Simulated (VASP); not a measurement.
Calculation: PBEsol GGA, VASP's PBE PAW potentials (set 64) (plane waves; VASP).

The input files of a VASP run:

**INCAR**
```
SYSTEM = HfO2
PREC = Accurate; ENCUT = 520; LREAL = .False.
LASPH = .True.; NBANDS = 45
EDIFF = 1E-7; NELM = 100; ALGO = Normal
LMAXMIX = 6
ISMEAR = 0; SIGMA = 0.01
GGA = PS
LWAVE = .False.; LCHARG = .False.; NEDOS = 1001
LOPTICS = .True.; CSHIFT = 0.1
```

### KPOINTS
```
Automatic mesh
0
Gamma
10 10 10
0 0 0
```

**POSCAR**
```
HfO2
1
    0.0000000000     2.5104630632     2.5104630632
    2.5104630632     0.0000000000     2.5104630632
    2.5104630632     2.5104630632     0.0000000000
Hf O
1 2
Direct
  0.0000000000   0.0000000000   0.0000000000
  0.2500000000   0.2500000000   0.2500000000
  0.7500000000   0.7500000000   0.7500000000
```

POTCAR, in this order: Hf_pv O (PBE.64 set). Program: vasp_std.

The resulting files:

**OUTCAR**
```
 ion  position               nearest neighbor table
   1  0.000  0.000  0.000-   2 2.17   3 2.17   3 2.17   3 2.17   3 2.17   2 2.17   2 2.17   2 2.17
  LATTYP: Found a face centered cubic cell.
 ALAT       =     5.0209261264
 Subroutine PRICEL returns:
 Original cell was already a primitive cell.
 Subroutine GETGRP returns: Found 48 space group operations
The static configuration has the point symmetry O_h .
The dynamic configuration has the point symmetry O_h .
 Subroutine INISYM returns: Found 48 space group operations
 Subroutine IBZKPT returns following result:
 Found     47 irreducible k-points:

 Following reciprocal coordinates:
            Coordinates               Weight
  0.000000  0.000000  0.000000      1.000000
  0.100000  0.000000  0.000000      8.000000
  0.200000  0.000000  0.000000      8.000000
  0.300000  0.000000  0.000000      8.000000
  0.400000  0.000000  0.000000      8.000000
  0.500000  0.000000  0.000000      4.000000
  0.100000  0.100000  0.000000      6.000000
  0.200000  0.100000  0.000000     24.000000
  0.300000  0.100000  0.000000     24.000000
  0.400000  0.100000  0.000000     24.000000
  0.500000  0.100000  0.000000     24.000000
 -0.400000  0.100000  0.000000     24.000000
 -0.300000  0.100000  0.000000     24.000000
 -0.200000  0.100000  0.000000     24.000000
 -0.100000  0.100000  0.000000     12.000000
  0.200000  0.200000  0.000000      6.000000
  0.300000  0.200000  0.000000     24.000000
  0.400000  0.200000  0.000000     24.000000
  0.500000  0.200000  0.000000     24.000000
 -0.400000  0.200000  0.000000     24.000000
 -0.300000  0.200000  0.000000     24.000000
 -0.200000  0.200000  0.000000     12.000000
  0.300000  0.300000  0.000000      6.000000
  0.400000  0.300000  0.000000     24.000000
  0.500000  0.300000  0.000000     24.000000
 -0.400000  0.300000  0.000000     24.000000
 -0.300000  0.300000  0.000000     12.000000
  0.400000  0.400000  0.000000      6.000000
  0.500000  0.400000  0.000000     24.000000
 -0.400000  0.400000  0.000000     12.000000
  0.500000  0.500000  0.000000      3.000000
  0.300000  0.200000  0.100000     24.000000
  0.400000  0.200000  0.100000     48.000000
  0.500000  0.200000  0.100000     48.000000
 -0.400000  0.200000  0.100000     24.000000
  0.400000  0.300000  0.100000     24.000000
  0.500000  0.300000  0.100000     48.000000
 -0.400000  0.300000  0.100000     48.000000
 -0.300000  0.300000  0.100000     48.000000
 -0.200000  0.300000  0.100000     24.000000
   k-points           NKPTS =     47   k-points in BZ     NKDIM =     47   number of bands    NBANDS=     45
   number of dos      NEDOS =   1001   number of ions     NIONS =      3
   total plane-waves  NPLWV =  21952
   dimension x,y,z NGX =    28 NGY =   28 NGZ =   28
   dimension x,y,z NGXF=    56 NGYF=   56 NGZF=   56
   ions per type =               1   2
   PREC   = accura    normal or accurate (medium, high low for compatibility)
   ISTART =      0    job   : 0-new  1-cont  2-samecut
   ICHARG =      2    charge: 1-file 2-atom 10-const
   ISPIN  =      1    spin polarized calculation?
   LNONCOLLINEAR =      F non collinear calculations
   LSORBIT =      F    spin-orbit coupling
   INIWAV =      1    electr: 0-lowe 1-rand  2-diag
   ENCUT  =  520.0 eV  38.22 Ry    6.18 a.u.   6.60  6.60  6.60*2*pi/ulx,y,z
   NELM   =    100;   NELMIN=  2; NELMDL= -5     # of ELM steps
   EDIFF  = 0.1E-06   stopping-criterion for ELM
   LREAL  =      F    real-space projection
   NLSPLINE    = F    spline interpolate recip. space projectors
   LMAXMIX     =    6 max onsite mixed and CHGCAR
   VOSKOWN=      0    Vosko Wilk Nusair interpolation
...
```

**OSZICAR**
```
       N       E                     dE             d eps       ncg     rms          rms(c)
DAV:   1     0.116961514777E+03    0.11696E+03   -0.95576E+03  4238   0.485E+02
DAV:   2    -0.319720885676E+02   -0.14893E+03   -0.14049E+03  4981   0.179E+02
DAV:   3    -0.368399641747E+02   -0.48679E+01   -0.48325E+01  5008   0.269E+01
DAV:   4    -0.368492630022E+02   -0.92988E-02   -0.92981E-02  4816   0.119E+00
DAV:   5    -0.368492759885E+02   -0.12986E-04   -0.12986E-04  4903   0.440E-02    0.526E+01
DAV:   6    -0.318180483849E+02    0.50312E+01   -0.76856E+00  4648   0.122E+01    0.469E+01
DAV:   7    -0.316923996813E+02    0.12565E+00   -0.28163E-01  4753   0.208E+00    0.291E+01
DAV:   8    -0.316435888594E+02    0.48811E-01   -0.12013E-01  4707   0.166E+00    0.319E+00
DAV:   9    -0.316369644026E+02    0.66245E-02   -0.10176E-02  4589   0.548E-01    0.208E+00
DAV:  10    -0.316369755675E+02   -0.11165E-04   -0.10639E-03  4832   0.135E-01    0.252E-01
DAV:  11    -0.316369654907E+02    0.10077E-04   -0.34646E-05  4899   0.236E-02    0.823E-02
DAV:  12    -0.316369744709E+02   -0.89802E-05   -0.58461E-06  4666   0.952E-03    0.154E-02
DAV:  13    -0.316369746007E+02   -0.12978E-06   -0.27862E-07  5029   0.254E-03    0.611E-03
DAV:  14    -0.316369746618E+02   -0.61133E-07   -0.80487E-08  4158   0.112E-03
   1 F= -.31636975E+02 E0= -.31636975E+02  d E =-.510553E-18
 imaginary and real dielectric function
```

### OUTCAR
```
------------------------ aborting loop because EDIFF is reached ----------------------------------------
  FORCE on cell =-STRESS in cart. coord.  units (eV):
  Direction    XX          YY          ZZ          XY          YZ          ZX
  --------------------------------------------------------------------------------------
  Total       -0.0236770     -0.0236770     -0.0236770      0.0000000      0.0000000      0.0000000
  in kB       -1.1987969     -1.1987969     -1.1987969      0.0000000      0.0000000      0.0000000
  external PRESSURE =      -1.1987969 kB  Pullay stress =       0.0000000 kB
  volume of cell :       31.64
      direct lattice vectors                 reciprocal lattice vectors
     0.000000000  2.510463063  2.510463063    -0.199166444  0.199166444  0.199166444
     2.510463063  0.000000000  2.510463063     0.199166444 -0.199166444  0.199166444
     2.510463063  2.510463063  0.000000000     0.199166444  0.199166444 -0.199166444
 POSITION                                       TOTAL-FORCE (eV/Angst)
 -----------------------------------------------------------------------------------
      0.00000      0.00000      0.00000        -0.000000     -0.000000      0.000000
      1.25523      1.25523      1.25523         0.000000      0.000000      0.000000
      3.76569      3.76569      3.76569        -0.000000     -0.000000     -0.000000
 -----------------------------------------------------------------------------------
    total drift:                                0.000000      0.000000      0.000000
  FREE ENERGIE OF THE ION-ELECTRON SYSTEM (eV)
  ---------------------------------------------------
  free  energy   TOTEN  =       -31.6369746618 eV

  energy  without entropy=      -31.6369746618  energy(sigma->0) =      -31.63697466

 plasma frequency squared (from intraband transitions) (eV^2)
  --------------------------------------------------------------------------------------
       0.000      -0.000      -0.000
      -0.000       0.000       0.000
      -0.000       0.000       0.000

 plasma frequency squared (from interband transitions, int dw w eps(2)(w)) (eV^2)
  --------------------------------------------------------------------------------------
     933.250       0.000       0.000       0.000       0.000       0.000
       0.000      -0.000     933.250       0.000       0.000       0.000
       0.000      -0.000       0.000      -0.000     933.250       0.000
```
(Selected blocks of OUTCAR.)

The compound is HfO2 in the fluorite structure, the high-temperature cubic form, which is unstable at 0 K; the monoclinic form is the stable one. It was relaxed first.
